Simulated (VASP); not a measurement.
A cell of GdS (space group Fm-3m) near equilibrium:

```xyz
2
Lattice="0.0000 2.7545 2.7545 2.7545 0.0000 2.7545 2.7545 2.7545 0.0000" Properties=species:S:1:pos:R:3 pbc="T T T"
Gd     0.0000     0.0000     0.0000
S      2.7545     2.7545     2.7545
```

Level of theory: PBEsol GGA, VASP's PBE PAW potentials (set 64) (plane waves; VASP).

The 4f electrons are frozen in the core of the lanthanide potential, so 4f levels, which can set the real gap, and their magnetism are missing.

```json
[
 {"run": "as it is", "ΔE (meV/atom)": "0.0", "σxx": "-0.03", "σyy": "-0.03", "σzz": "-0.03", "largest shear component, with its sign (GPa)": "0.00"},
 {"run": "after one change", "ΔE (meV/atom)": "29.3", "σxx": "-1.80", "σyy": "-7.05", "σzz": "-7.05", "largest shear component, with its sign (GPa)": "0.00"}
]
```
Stress is in GPa, positive when the cell is compressed.

Question: Name the change that produced these shifts.
A) biaxial strain of -4.0 % in the xz plane
B) biaxial strain of -1.5 % in the xy plane
C) biaxial strain of +3.0 % in the yz plane
D) uniaxial strain of -4.0 % along x

Answer: C, biaxial strain of +3.0 % in the yz plane

The structure comes from a computed database's GdS entry (Fm-3m); how it stands against other phases isn't given here. The electron count is odd and the run is not spin-polarised, which forces a metal.
